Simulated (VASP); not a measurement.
Calculation: PBE GGA, VASP's PBE PAW potentials (set 64) (plane waves; VASP).

A VASP calculation is set up with these files.

**KPOINTS**
```
K-points
0
gamma
8 8 8
```

INCAR:
```
# general
SYSTEM =Ni3Al
PREC   =Accurate
ENCUT  =480   # plane-wave cut-off (eV)
LREAL  =.FALSE.   # projection in real space or not
LASPH  =.TRUE.   # aspherical one-centre terms

# electronic loop
EDIFF  =1E-6   # SCF stop (eV)
NELM   =100
ALGO   =Normal   # blocked Davidson
LMAXMIX=4   # l cut-off of mixed one-centre charges

# smearing
ISMEAR =1
SIGMA  =0.1   # width (eV)

# functional
GGA    =PE   # PBE

# spin
ISPIN  =2   # spin-polarised
MAGMOM =0.0 3*0.5

# ions
IBRION =2
NSW    =60
ISIF   =3
EDIFFG =-0.02

# output
LWAVE  =.FALSE.
LCHARG =.FALSE.
LORBIT =10
```

POSCAR:
```
Ni3Al
1
    3.5700000000     0.0000000000     0.0000000000
    0.0000000000     3.5700000000     0.0000000000
    0.0000000000     0.0000000000     3.5700000000
Al Ni
1 3
Direct
  0.0000000000   0.0000000000   0.0000000000
  0.0000000000   0.5000000000   0.5000000000
  0.5000000000   0.0000000000   0.5000000000
  0.5000000000   0.5000000000   0.0000000000
```

POTCAR, in this order: Al Ni (PBE.64 set). Program: vasp_std.

The resulting files:

File OSZICAR:
```
       N       E                     dE             d eps       ncg     rms          rms(c)
DAV:   1     0.186394057301E+03    0.18639E+03   -0.13854E+04  2948   0.187E+03
DAV:   2    -0.167414044346E+02   -0.20314E+03   -0.19440E+03  2940   0.347E+02
DAV:   3    -0.258966200700E+02   -0.91552E+01   -0.86327E+01  3248   0.103E+02
DAV:   4    -0.260499841557E+02   -0.15336E+00   -0.15297E+00  3437   0.119E+01
DAV:   5    -0.260553585491E+02   -0.53744E-02   -0.53737E-02  3570   0.208E+00    0.195E+01
DAV:   6    -0.271536429310E+02   -0.10983E+01   -0.66747E+01  3333   0.135E+02    0.215E+01
DAV:   7    -0.219225532691E+02    0.52311E+01   -0.20106E+01  3311   0.733E+01    0.244E+00
DAV:   8    -0.219141161269E+02    0.84371E-02   -0.44029E-01  3131   0.546E+00    0.159E+00
DAV:   9    -0.218944941292E+02    0.19622E-01   -0.51415E-02  3729   0.321E+00    0.541E-01
DAV:  10    -0.218938188304E+02    0.67530E-03   -0.35166E-03  3634   0.654E-01    0.147E-01
DAV:  11    -0.218936409267E+02    0.17790E-03   -0.21524E-04  3435   0.171E-01    0.902E-02
DAV:  12    -0.218935995116E+02    0.41415E-04   -0.93067E-05  3920   0.127E-01    0.441E-02
DAV:  13    -0.218935939699E+02    0.55417E-05   -0.11669E-05  3261   0.537E-02    0.152E-02
DAV:  14    -0.218935934877E+02    0.48229E-06   -0.37736E-06  3026   0.251E-02
   1 F= -.21893593E+02 E0= -.21893153E+02  d E =-.218936E+02  mag=     0.7580
       N       E                     dE             d eps       ncg     rms          rms(c)
DAV:   1    -0.219087338216E+02   -0.15140E-01   -0.14570E-01  3005   0.605E+00    0.115E+00
DAV:   2    -0.219135843857E+02   -0.48506E-02   -0.22466E-01  3341   0.783E+00    0.123E+00
DAV:   3    -0.218939010352E+02    0.19683E-01   -0.74477E-02  3292   0.462E+00    0.138E-01
DAV:   4    -0.218937210905E+02    0.17994E-03   -0.13456E-03  3099   0.316E-01    0.828E-02
DAV:   5    -0.218936662151E+02    0.54875E-04   -0.75147E-05  3967   0.127E-01    0.253E-02
DAV:   6    -0.218936633052E+02    0.29099E-05   -0.11220E-05  3998   0.397E-02    0.101E-02
DAV:   7    -0.218936625289E+02    0.77630E-06   -0.21621E-06  2255   0.189E-02
   2 F= -.21893663E+02 E0= -.21893210E+02  d E =-.690413E-04  mag=     0.7557
       N       E                     dE             d eps       ncg     rms          rms(c)
DAV:   1    -0.218964942416E+02   -0.28309E-02   -0.26222E-02  3000   0.257E+00    0.487E-01
DAV:   2    -0.218973242736E+02   -0.83003E-03   -0.40453E-02  3344   0.331E+00    0.518E-01
DAV:   3    -0.218938069439E+02    0.35173E-02   -0.13481E-02  3321   0.197E+00    0.619E-02
DAV:   4    -0.218937640621E+02    0.42882E-04   -0.24547E-04  3076   0.130E-01    0.320E-02
DAV:   5    -0.218937591339E+02    0.49282E-05   -0.91987E-06  3772   0.380E-02    0.934E-03
DAV:   6    -0.218937591603E+02   -0.26399E-07   -0.15336E-06  1808   0.163E-02
   3 F= -.21893759E+02 E0= -.21893312E+02  d E =-.165673E-03  mag=     0.7567
```

**OUTCAR**
```
------------------------ aborting loop because EDIFF is reached ----------------------------------------
  FORCE on cell =-STRESS in cart. coord.  units (eV):
  Direction    XX          YY          ZZ          XY          YZ          ZX
  --------------------------------------------------------------------------------------
  Total        0.0066884      0.0066884      0.0066884      0.0000000      0.0000000     -0.0000000
  in kB        0.2361343      0.2361343      0.2361343      0.0000000      0.0000000     -0.0000000
  external PRESSURE =       0.2361343 kB  Pullay stress =       0.0000000 kB
  volume of cell :       45.38
      direct lattice vectors                 reciprocal lattice vectors
     3.566901709 -0.000000000 -0.000000000     0.280355356  0.000000000 -0.000000000
    -0.000000000  3.566901709 -0.000000000     0.000000000  0.280355356 -0.000000000
     0.000000000  0.000000000  3.566901709     0.000000000  0.000000000  0.280355356
 POSITION                                       TOTAL-FORCE (eV/Angst)
 -----------------------------------------------------------------------------------
      0.00000      0.00000      0.00000         0.000000     -0.000000      0.000000
     -0.00000      1.78345      1.78345        -0.000000      0.000000      0.000000
      1.78345     -0.00000      1.78345         0.000000      0.000000      0.000000
      1.78345      1.78345     -0.00000         0.000000     -0.000000      0.000000
 -----------------------------------------------------------------------------------
    total drift:                                0.000000      0.000000      0.000000
  FREE ENERGIE OF THE ION-ELECTRON SYSTEM (eV)
  ---------------------------------------------------
  free  energy   TOTEN  =       -21.8937591603 eV

  energy  without entropy=      -21.8924162142  energy(sigma->0) =      -21.89331151

 total charge

# of ion       s       p       d       tot
------------------------------------------
    1        0.408   0.390   0.000   0.798
    2        0.491   0.512   8.377   9.380
    3        0.491   0.512   8.377   9.380
    4        0.491   0.512   8.377   9.380
--------------------------------------------------
tot          1.881   1.924  25.132  28.937

 magnetization (x)

# of ion       s       p       d       tot
------------------------------------------
    1       -0.000  -0.008   0.000  -0.009
    2       -0.003  -0.010   0.283   0.270
    3       -0.003  -0.010   0.283   0.270
    4       -0.003  -0.010   0.283   0.270
--------------------------------------------------
tot         -0.010  -0.038   0.849   0.801

 reached required accuracy - stopping structural energy minimisation
```
(Selected blocks of OUTCAR.)

File CONTCAR:
```
Ni3Al
   1.00000000000000
     3.5669017091768165   -0.0000000000000000   -0.0000000000000000
    -0.0000000000000000    3.5669017091768165   -0.0000000000000000
     0.0000000000000000    0.0000000000000000    3.5669017091768165
  Al              Ni
     1     3
Direct
     0.0000000000000000    0.0000000000000000    0.0000000000000000
     0.0000000000000000    0.5000000000000000    0.5000000000000000
     0.5000000000000000    0.0000000000000000    0.5000000000000000
     0.5000000000000000    0.5000000000000000    0.0000000000000000
```

The compound is Ni3Al in the L1_2 structure. This run relaxes it. Symmetry was kept, so distortions that lower it aren't found. The start is a generated cell with a = 3.57 Å.
